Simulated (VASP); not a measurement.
Consider the following.

```yaml
crystal:
  lattice:
    - [0.00000, 2.27507, 2.27507]
    - [2.27507, 0.00000, 2.27507]
    - [2.27507, 2.27507, 0.00000]
  atoms:
    - { symbol: Ga, position: [0.00000, 0.00000, 0.00000] }
    - { symbol: N, position: [0.28297, 0.21703, 0.28297] }
```

Method: PBE GGA, VASP's PBE PAW potentials (set 64) (plane waves; VASP). Run with 600 eV cut-off, 10×10×10 Γ-centred mesh, Gaussian smearing of 0.050 eV, potentials Ga_d N.

**Question.** Which forces act on the atoms, in eV/Å?

**Answer.** 
| atom | Fx | Fy | Fz |
|---|---|---|---|
| Ga1 | 0.000 | 1.641 | 0.000 |
| N2 | 0.000 | -1.641 | 0.000 |

**Question.** Give the stress tensor in GPa (positive for a compressed cell).

**Answer.** 
```
 2.55   0.00  -7.24
 0.00   0.00   0.00
-7.24   0.00   2.55
```
The pressure is its mean diagonal, 1.70 GPa.

The compound is GaN in the zinc blende structure, a metastable form; wurtzite is the usual one. This cell was strained or had an atom moved on purpose.
